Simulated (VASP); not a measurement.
Consider the following.

```
SnO2
1.0
    4.68302     0.00000     0.00000
    0.00000     4.68302     0.00000
    0.00000     0.00000     3.18218
Sn O
2 4
Cartesian
  0.00000   0.00000   0.00000
  2.34151   2.34151   1.59109
  1.43152   1.43152   0.00000
  3.77303   0.90999   1.59109
  0.90999   3.77303   1.59109
  3.25150   3.25150   0.00000
```

All values below come from LDA (Ceperley-Alder, Perdew-Zunger), VASP's LDA PAW potentials (set 64) (plane waves; VASP). Run with 620 eV cut-off, 5×5×7 Γ-centred mesh, Gaussian smearing of 0.050 eV, potentials Sn_d O.

Energy and stress use the plane-wave basis of the starting cell. That cell is already compressed, at a pressure of about 5 GPa.

Task: The ions, cell shape and volume at an external pressure of 10.0 GPa are relaxed. What does this cell relax into?

Result: 
```
SnO2
1.0
    4.64373     0.00000     0.00000
    0.00000     4.64373     0.00000
    0.00000     0.00000     3.16975
Sn O
2 4
Direct
  0.00000   0.00000   0.00000
  0.50000   0.50000   0.50000
  0.30548   0.30548   0.00000
  0.80548   0.19452   0.50000
  0.19452   0.80548   0.50000
  0.69452   0.69452   0.00000
```
Space group P4_2/mnm (136), at a tolerance of 0.03 Å.

Task: How do energy and volume change from the first to the last step?

Result: The energy (σ→0) changes by +11.0 meV/atom and the volume by -2.1 %, in 7 ionic steps.

The compound is SnO2 in the rutile structure. This run relaxes it under an external pressure of 10 GPa. Symmetry was kept, so distortions that lower it aren't found.
